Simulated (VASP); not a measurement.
# Vacuum and the quasiparticle gap of a sheet of MoSSe monolayer

How does the G0W0 gap of a single sheet of MoSSe monolayer depend on the vacuum between its repeats?

Program: VASP 6.6.1. Level of theory: PBE, no spin polarisation; plane waves and PAW (Mo_sv, S, Se), in the first sound run; inputs show where later runs differ. Results are calculated unless marked as measured.

## (1) Set-up

The cell holds 3 atoms: 1 Mo, 1 S and 1 Se. Its edges and angles: a = 3.252 Å, b = 3.252 Å, c = 11.000 Å, α = 90.0°, β = 90.0°, γ = 120.0°. Vacuum lies along c.

Structure file:

```xyz
3
Lattice="3.2525 0.0000 0.0000 -1.6262 2.8167 0.0000 0.0000 0.0000 11.0000" Properties=species:S:1:pos:R:3
Mo    0.0000    1.8778    5.5000
S     1.6263    0.9389    7.1200
Se    1.6263    0.9389    3.8800
```

## (2) Relaxation

The atoms are relaxed first inside the given cell, which is kept (ISIF = 2), since band edges depend on the positions.

The input, INCAR:

```
SYSTEM = MoSeS
PREC = Accurate
ENCUT = 400
EDIFF = 1E-06
NELM = 100
ISMEAR = 0
SIGMA = 0.05
LREAL = .FALSE.
ALGO = Normal
GGA = PE
NBANDS = 19
LASPH = .TRUE.
LWAVE = .FALSE.
LCHARG = .FALSE.
KPAR = 4
IBRION = 2
NSW = 60
ISIF = 2
EDIFFG = -0.01
```

The input, POSCAR:

```
MoSeS
1.0
    3.2525000000      0.0000000000      0.0000000000
   -1.6262500000      2.8167476258      0.0000000000
    0.0000000000      0.0000000000     11.0000000000
Mo S Se
1 1 1
Direct
    0.3333333333      0.6666666667      0.5000000000
    0.6666666667      0.3333333333      0.6472727273
    0.6666666667      0.3333333333      0.3527272727
```

The input, KPOINTS:

```
Automatic mesh
0
Gamma
7 7 1
0 0 0
```

PAW data sets: Mo_sv, S and Se (PBE family, release 64).

Started as:

```sh
mpirun -np 8 vasp_std
```

What it wrote:

```text
[banner, memory and clock lines left out]
running    8 mpi-ranks, on    1 nodes
 distrk:  each k-point on    2 cores,    4 groups
 distr:  one band on    1 cores,    2 groups

 POSCAR found type information on POSCAR MoS Se
 POSCAR found :  3 types and       3 ions
|                                                                             |
|           W    W    AA    RRRRR   N    N  II  N    N   GGGG   !!!           |
|           W    W   A  A   R    R  NN   N  II  NN   N  G    G  !!!           |
|           W    W  A    A  R    R  N N  N  II  N N  N  G       !!!           |
|           W WW W  AAAAAA  RRRRR   N  N N  II  N  N N  G  GGG   !            |
|           WW  WW  A    A  R   R   N   NN  II  N   NN  G    G                |
|           W    W  A    A  R    R  N    N  II  N    N   GGGG   !!!           |
|                                                                             |
|     For optimal performance we recommend to set                             |
|       NCORE = 2 up to number-of-cores-per-socket                            |
|     NCORE specifies how many cores store one orbital (NPAR=cpu/NCORE).      |
|     This setting can greatly improve the performance of VASP for DFT.       |
|     The default, NCORE=1 might be grossly inefficient on modern             |
|     multi-core architectures or massively parallel machines. Do your        |
|     Unfortunately you need to use the default for GW and RPA                |
|     calculations (for HF NCORE is supported but not extensively tested      |
|     yet).                                                                   |
|                                                                             |

 LDA part: xc-table for (Slater+PW92), standard interpolation
|                                                                             |
|           W    W    AA    RRRRR   N    N  II  N    N   GGGG   !!!           |
|           W    W   A  A   R    R  NN   N  II  NN   N  G    G  !!!           |
|           W    W  A    A  R    R  N N  N  II  N N  N  G       !!!           |
|           W WW W  AAAAAA  RRRRR   N  N N  II  N  N N  G  GGG   !            |
|           WW  WW  A    A  R   R   N   NN  II  N   NN  G    G                |
|           W    W  A    A  R    R  N    N  II  N    N   GGGG   !!!           |
|                                                                             |
|     The number of bands has been changed from the values supplied in        |
|     The orbitals not found in the WAVECAR file will be initialized with     |
|     random numbers, which is usually adequate. For correlated               |
|     calculations, however, you should redo the groundstate calculation.     |
|     I found NBANDS = 19. Now, NBANDS = 20.                                  |
|                                                                             |

 POSCAR, INCAR and KPOINTS ok, starting setup
 FFT: planning ... GRIDC
 FFT: planning ... GRID_SOFT
 FFT: planning ... GRID
 WAVECAR not read
 entering main loop
       N       E                     dE             d eps       ncg     rms          rms(c)
DAV:   1     0.138857555450E+03    0.13886E+03   -0.13153E+04   392   0.924E+02
DAV:   2    -0.150711111749E+02   -0.15393E+03   -0.15040E+03   412   0.242E+02
DAV:   3    -0.219693197533E+02   -0.68982E+01   -0.68315E+01   400   0.466E+01
DAV:   4    -0.220683549612E+02   -0.99035E-01   -0.98993E-01   372   0.585E+00
DAV:   5    -0.220704284875E+02   -0.20735E-02   -0.20735E-02   420   0.829E-01    0.198E+01
DAV:   6    -0.212239515809E+02    0.84648E+00   -0.10693E+01   348   0.185E+01    0.693E+00
DAV:   7    -0.209554466195E+02    0.26850E+00   -0.52774E+00   340   0.120E+01    0.516E+00
DAV:   8    -0.207862939351E+02    0.16915E+00   -0.82442E-01   368   0.518E+00    0.120E+00
DAV:   9    -0.207834556997E+02    0.28382E-02   -0.36662E-02   380   0.110E+00    0.656E-01
DAV:  10    -0.207805124060E+02    0.29433E-02   -0.12819E-02   388   0.711E-01    0.103E-01
DAV:  11    -0.207800459145E+02    0.46649E-03   -0.11601E-03   364   0.208E-01    0.857E-02
DAV:  12    -0.207801584970E+02   -0.11258E-03   -0.15761E-04   392   0.662E-02    0.418E-02
DAV:  13    -0.207804133905E+02   -0.25489E-03   -0.58086E-04   368   0.101E-01    0.364E-02
DAV:  14    -0.207805800672E+02   -0.16668E-03   -0.58246E-05   352   0.420E-02    0.122E-02
DAV:  15    -0.207805989545E+02   -0.18887E-04   -0.13246E-05   344   0.248E-02    0.122E-02
DAV:  16    -0.207806011103E+02   -0.21558E-05   -0.41143E-06   332   0.998E-03    0.641E-03
DAV:  17    -0.207806024050E+02   -0.12947E-05   -0.84053E-07   280   0.512E-03    0.120E-03
DAV:  18    -0.207806026097E+02   -0.20472E-06   -0.78107E-08   236   0.156E-03
   1 F= -.20780603E+02 E0= -.20780603E+02  d E =-.207806E+02
 curvature:   0.00 expect dE= 0.000E+00 dE for cont linesearch  0.000E+00
 trial: gam= 0.00000 g(F)=  0.442E+00 g(S)=  0.000E+00 ort = 0.000E+00 (trialstep = 0.100E+01)
 search vector abs. value=  0.442E+00
 bond charge predicted
       N       E                     dE             d eps       ncg     rms          rms(c)
DAV:   1    -0.202662582279E+02    0.51434E+00   -0.89352E+01   320   0.893E+01    0.318E+00
DAV:   2    -0.207940719366E+02   -0.52781E+00   -0.54915E+00   352   0.170E+01    0.787E-01
DAV:   3    -0.207868118805E+02    0.72601E-02   -0.66219E-02   396   0.184E+00    0.524E-01
DAV:   4    -0.207861720817E+02    0.63980E-03   -0.14307E-02   396   0.725E-01    0.335E-01
DAV:   5    -0.207857543697E+02    0.41771E-03   -0.28759E-03   380   0.336E-01    0.184E-01
DAV:   6    -0.207858628231E+02   -0.10845E-03   -0.61223E-04   344   0.192E-01    0.108E-01
DAV:   7    -0.207858310622E+02    0.31761E-04   -0.10862E-04   372   0.721E-02    0.750E-02
DAV:   8    -0.207858307984E+02    0.26379E-06   -0.10433E-05   384   0.181E-02    0.412E-02
DAV:   9    -0.207858305098E+02    0.28865E-06   -0.48647E-06   336   0.143E-02
   2 F= -.20785831E+02 E0= -.20785831E+02  d E =-.522790E-02
[...]
3 F= -.20891051E+02 E0= -.20891051E+02  d E =-.110448E+00
[...]
4 F= -.20891010E+02 E0= -.20891010E+02  d E =-.110408E+00
[...]
5 F= -.20891295E+02 E0= -.20891295E+02  d E =-.284531E-03
[...]
6 F= -.20891295E+02 E0= -.20891295E+02  d E =-.284845E-03
[...]
7 F= -.20891332E+02 E0= -.20891332E+02  d E =-.369905E-04
 trial-energy change:   -0.000037  1 .order   -0.000034   -0.000109    0.000041
 step:   0.6612(harm=  0.6612)  dis= 0.00083  next Energy=   -20.891335 (dE=-0.398E-04)
 bond charge predicted
       N       E                     dE             d eps       ncg     rms          rms(c)
DAV:   1    -0.208913338132E+02   -0.18759E-05   -0.86401E-04   320   0.256E-01    0.153E-02
DAV:   2    -0.208913369394E+02   -0.31261E-05   -0.36727E-05   360   0.442E-02    0.801E-03
DAV:   3    -0.208913367592E+02    0.18015E-06   -0.55822E-07   244   0.580E-03
   8 F= -.20891337E+02 E0= -.20891337E+02  d E =-.416488E-04
 curvature:  -0.40 expect dE=-0.260E-07 dE for cont linesearch -0.177E-07
 trial: gam=-0.02235 g(F)=  0.652E-07 g(S)=  0.000E+00 ort = 0.254E-05 (trialstep = 0.858E+00)
 search vector abs. value=  0.242E-07
 reached required accuracy - stopping structural energy minimisation
```

It took 9 s on 8 MPI ranks of Intel Xeon 6975P-C (Granite Rapids), shared host; peak memory 1.5 GiB; 67 s of CPU time.

Lines that name or quote the potential files are left out of all logs, and their timing lines are given in words.

Parts of OUTCAR (step 2):

```text
ion  position               nearest neighbor table
   1  0.333  0.667  0.500-   2 2.48   3 2.48   2 2.48   3 2.48   2 2.48   3 2.48
   2  0.667  0.333  0.647-   1 2.48   1 2.48   1 2.48
   3  0.667  0.333  0.353-   1 2.48   1 2.48   1 2.48

  LATTYP: Found a hexagonal cell.
 ALAT       =     3.2525000000
 C/A-ratio  =     3.3820138355

 Subroutine GETGRP returns: Found  6 space group operations
 (whereof  6 operations were pure point group operations)

The static configuration has the point symmetry C_3v.

 Found      8 irreducible k-points:

   k-points           NKPTS =      8   k-points in BZ     NKDIM =      8   number of bands    NBANDS=     20

   dimension x,y,z NGX =    24 NGY =   24 NGZ =   72
   dimension x,y,z NGXF=    48 NGYF=   48 NGZF=  144

   ENCUT  =  400.0 eV  29.40 Ry    5.42 a.u.   5.30  5.30 17.94*2*pi/ulx,y,z

   NELECT =      26.0000    total number of electrons

 k-points in reciprocal lattice and weights: Automatic mesh
   0.00000000  0.00000000  0.00000000       0.020
   0.14285714  0.00000000  0.00000000       0.122
   0.28571429  0.00000000  0.00000000       0.122
   0.42857143  0.00000000  0.00000000       0.122
   0.14285714  0.14285714  0.00000000       0.122
   0.28571429  0.14285714  0.00000000       0.245
   0.42857143  0.14285714  0.00000000       0.122
   0.28571429  0.28571429  0.00000000       0.122

 average (electrostatic) potential at core
       1 -80.4013       2 -90.0534       3 -56.9033

 E-fermi :   1.5053

 k-point     1 :       0.0000    0.0000    0.0000
  band No.  band energies     occupation
    ...
      9      -1.2708      2.00000
     10      -0.6873      2.00000
     11      -0.0051      2.00000
     12      -0.0051      2.00000
     13       1.1734      2.00000
     14       3.9813      0.00000
     15       3.9813      0.00000
     16       4.3136      0.00000
     17       4.3136      0.00000
     18       5.8702      0.00000
    ...

 k-point     2 :       0.1429    0.0000    0.0000
  band No.  band energies     occupation
    ...
      9      -1.2796      2.00000
     10      -1.0897      2.00000
     11      -0.3115      2.00000
     12       0.1086      2.00000
     13       1.0174      2.00000
     14       3.4423      0.00000
     15       3.7390      0.00000
     16       3.9215      0.00000
     17       4.4347      0.00000
     18       6.3639      0.00000
    ...

 k-point     3 :       0.2857    0.0000    0.0000
  band No.  band energies     occupation
    ...
      9      -2.4308      2.00000
     10      -1.3226      2.00000
     11      -0.3351      2.00000
     12      -0.1116      2.00000
     13       0.3916      2.00000
     14       3.1508      0.00000
     15       3.4026      0.00000
     16       4.1895      0.00000
     17       5.0321      0.00000
     18       7.3166      0.00000
    ...

  Total       -0.1319382     -0.1319382     -0.1166028      0.0000000      0.0000000     -0.0000000
  in kB       -2.0976024     -2.0976024     -1.8537946      0.0000000      0.0000000     -0.0000000
  external PRESSURE =      -2.0163331 kB  Pullay stress =       0.0000000 kB

  energy-cutoff  :      400.00
  volume of cell :      100.78
      direct lattice vectors                 reciprocal lattice vectors
     3.252500000  0.000000000  0.000000000     0.307455803  0.177509691  0.000000000
    -1.626250000  2.816747626  0.000000000     0.000000000  0.355019382  0.000000000
     0.000000000  0.000000000 11.000000000     0.000000000  0.000000000  0.090909091

 POSITION                                       TOTAL-FORCE (eV/Angst)
 -----------------------------------------------------------------------------------
     -0.00000      1.87783      5.55982         0.000000     -0.000000      0.000891
      1.62625      0.93892      7.08670        -0.000000      0.000000     -0.000729
      1.62625      0.93892      3.85347        -0.000000      0.000000     -0.000162
 -----------------------------------------------------------------------------------
    total drift:                                0.000000     -0.000000      0.001708

  FREE ENERGIE OF THE ION-ELECTRON SYSTEM (eV)
  ---------------------------------------------------
  free  energy   TOTEN  =       -20.8913367592 eV

  energy  without entropy=      -20.8913367592  energy(sigma->0) =      -20.89133676

 reached required accuracy - stopping structural energy minimisation

[... 3 further parts left out ...]
```

CONTCAR:

```
MoSeS
   1.00000000000000
     3.2524999999999999    0.0000000000000000    0.0000000000000000
    -1.6262500000000000    2.8167476258000002    0.0000000000000000
     0.0000000000000000    0.0000000000000000   11.0000000000000000
  Mo              S               Se
     1     1     1
Direct
     0.3333333332999970    0.6666666667000030    0.5054386355062271
     0.6666666667000030    0.3333333332999970    0.6442457863937531
     0.6666666667000030    0.3333333332999970    0.3503155781000196
```

The run keeps the 6 symmetry operations of its start, so it cannot find a distortion of lower symmetry.

Relaxation path:

| step | energy less that of the first step (eV) | largest force (eV/Å) |
| --- | --- | --- |
| 1 | 0.0000 | 2.4717 |
| 2 | -0.0052 | 2.3397 |
| 3 | -0.1104 | 0.0706 |
| 4 | -0.1104 | 0.0916 |
| 5 | -0.1107 | 0.0365 |
| 6 | -0.1107 | 0.0354 |
| 7 | -0.1107 | 0.0132 |
| 8 | -0.1107 | 0.0009 |

The atoms that moved most (Å):

| atom | dx | dy | dz | length |
| --- | --- | --- | --- | --- |
| Mo1 | 0.000 | 0.000 | 0.060 | 0.060 |
| S2 | 0.000 | 0.000 | -0.033 | 0.033 |
| Se3 | 0.000 | 0.000 | -0.027 | 0.027 |

The relaxed structure:

```xyz
3
Lattice="3.2525 0.0000 0.0000 -1.6262 2.8167 0.0000 0.0000 0.0000 11.0000" Properties=species:S:1:pos:R:3
Mo    0.0000    1.8778    5.5598
S     1.6263    0.9389    7.0867
Se    1.6263    0.9389    3.8535
```

This step gave:

```
free energy (TOTEN) : -20.89 eV
Fermi energy        : 1.505 eV
```

At PBE, with these data sets, the largest force is down to 8.9e-4 eV/Å.

[end of part 1 of 5]

[Lines on the potential files, build, host, timing and source positions are cut from VASP's logs without a mark.]

[Logs are printed without paths, hosts, clocks, repeated set-up lines and the standing remarks that a program may print on its own settings, such as how far it seeks lower states.]

[Hosts, paths, dates, database ids (printed as entryN), source tags and the programs' standing remarks are cut or masked in the printed files.]

[Pressures printed for these runs are not shown converged in the cutoff: they can be off by several GPa and have the wrong sign.]

[In band tables of VASP the shares of atoms and orbitals are scaled to a sum of 1 inside the atoms' spheres.]
